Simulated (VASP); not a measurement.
CsGeI3, 5 atoms in the cell. Symmetry: Pm-3m, No. 221, cubic system. The conventional cell has a = 5.945 Å, b = 5.945 Å, c = 5.945 Å, α = 90.00°, β = 90.00°, γ = 90.00°. Around Ge (site symmetry m-3m) lie 6 I at 2.97 Å. Cs (site symmetry m-3m) has 12 I at 4.20 Å as nearest neighbours. I (site symmetry 4/mmm) has 2 Ge at 2.97 Å as nearest neighbours. The cell was built by a generator and needn't be a form met in nature.

```yaml
Program: VASP 6.6.1
Task: single point
Functional: PBE
Potentials_or_basis: VASP PAW PBE potentials, release 64 (Ge_d, Cs_sv, I)
Cutoff: 520 eV
k_mesh: 3 × 3 × 3
Occupations: fermi-dirac, width 0.001 eV
Spin: no spin polarisation
Dipole_correction: no
Further_INCAR_settings: ALGO = Normal; EDIFF = 1e-06; NBANDS = 30
```

Potentials or basis: VASP PAW PBE potentials, release 64 (Ge_d, Cs_sv, I).

Command:

```sh
$ cat potpaw_PBE.64/Ge_d/POTCAR potpaw_PBE.64/Cs_sv/POTCAR potpaw_PBE.64/I/POTCAR > POTCAR
$ mpirun -np 1 vasp_std > vasp.out
```

Hardware: 1 thread of Intel(R) Xeon(R) Platinum 8488C (Sapphire Rapids) (shared host).

Problem. Estimate the wall time of this run.

Solution. Run time: 32 s on 1 thread of Intel(R) Xeon(R) Platinum 8488C (Sapphire Rapids), on a shared host, peak memory 0.32 GiB. Counts: scf iterations 15, k points 4.
